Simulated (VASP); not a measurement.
ZrN (rock salt) is relaxed at rising pressure, each step from the one before. Symmetry mostly holds the structure type, and other phases were not tried. The k-mesh is the same at every pressure.

Given:

```yaml
crystal:
  lattice:
    - [0.00000, 2.27706, 2.27706]
    - [2.27706, 0.00000, 2.27706]
    - [2.27706, 2.27706, 0.00000]
  atoms:
    - { symbol: Zr, position: [0.00000, 0.00000, 0.00000] }
    - { symbol: N, position: [0.50000, 0.50000, 0.50000] }
```

These are PBEsol GGA, VASP's PBE PAW potentials (set 64) (plane waves; VASP 6.6.1) values and carry that method's errors. Numerical set-up: 620 eV cut-off, 14×14×14 Γ-centred mesh, first-order Methfessel-Paxton smearing of 0.10 eV, potentials Zr_sv N.

| P (GPa) | V (Å³/atom) | H − H(0) (eV/atom) | space group | gap on the mesh (eV) | k-mesh |
|---|---|---|---|---|---|
| 0 | 11.81 | 0.000 | Fm-3m | 0.00 | 14×14×14 |
| 5 | 11.60 | 0.365 | Fm-3m | 0.00 | 14×14×14 |
| 10 | 11.41 | 0.725 | Fm-3m | 0.00 | 14×14×14 |
| 20 | 11.07 | 1.426 | Fm-3m | 0.00 | 14×14×14 |
| 30 | 10.77 | 2.108 | Fm-3m | 0.00 | 14×14×14 |
| 45 | 10.40 | 3.099 | Fm-3m | 0.00 | 14×14×14 |

The compound is ZrN in the rock salt structure. The electron count is odd and the run is not spin-polarised, which forces a metal.
